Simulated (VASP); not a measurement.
A VASP calculation is set up with these files.

**POSCAR**
```
PbF2
1
    0.0000000000     2.9700000000     2.9700000000
    2.9700000000     0.0000000000     2.9700000000
    2.9700000000     2.9700000000     0.0000000000
Pb F
1 2
Direct
  0.0000000000   0.0000000000   0.0000000000
  0.2500000000   0.2500000000   0.2500000000
  0.7500000000   0.7500000000   0.7500000000
```

INCAR:
```
SYSTEM = PbF2
PREC = Accurate
ENCUT = 520
EDIFF = 1E-6
NELM = 100
ALGO = Normal
LREAL = .FALSE.
LASPH = .TRUE.
ISMEAR = 0
SIGMA = 0.05
GGA = PE
LMAXMIX = 4
LWAVE = .FALSE.
LCHARG = .FALSE.
ISIF = 2
IBRION = 0
NSW = 3
TEBEG = 300
```

**KPOINTS**
```
Automatic mesh
0
Gamma
5 5 5
0 0 0
```

POTCAR, in this order: Pb_d F (PBE.64 set). Program: vasp_std.

Output

standard output:
```
 POSCAR found type information on POSCAR PbF
 POSCAR found :  2 types and       3 ions
 Reading from existing POTCAR

 -----------------------------------------------------------------------------
|                                                                             |
|     EEEEEEE  RRRRRR   RRRRRR   OOOOOOO  RRRRRR      ###     ###     ###     |
|     E        R     R  R     R  O     O  R     R     ###     ###     ###     |
|     E        R     R  R     R  O     O  R     R     ###     ###     ###     |
|     EEEEE    RRRRRR   RRRRRR   O     O  RRRRRR       #       #       #      |
|     E        R   R    R   R    O     O  R   R                               |
|     E        R    R   R    R   O     O  R    R      ###     ###     ###     |
|     EEEEEEE  R     R  R     R  OOOOOOO  R     R     ###     ###     ###     |
|                                                                             |
|     Fatal error! IBRION=0, but no entry for POTIM on file INCAR. MUST       |
|     be specified!                                                           |
|                                                                             |
|       ---->  I REFUSE TO CONTINUE WITH THIS SICK JOB ... BYE!!! <----       |
|                                                                             |
 -----------------------------------------------------------------------------
```

### Question
From input and log, find the fault in this run and mend it.

### Answer
The cause: molecular dynamics (IBRION = 0) was asked for without POTIM. VASP stops with an error: Fatal error! IBRION=0, but no entry for POTIM on file INCAR. MUST be specified! ----> I REFUSE TO CONTINUE WITH THIS SICK JOB ... BYE!!! <---- To mend it, set POTIM to the time step in fs (1 to 2 fs suits most solids). The plain static run on this cell (PBE GGA, plane waves, VASP's PBE PAW potentials (set 64)) converges, and its OSZICAR ends with
```
   1 F= -.14339228E+02 E0= -.14339228E+02  d E =-.521409E-17
```

The compound is PbF2 in the fluorite structure, the β form. The cell was not relaxed at this level.
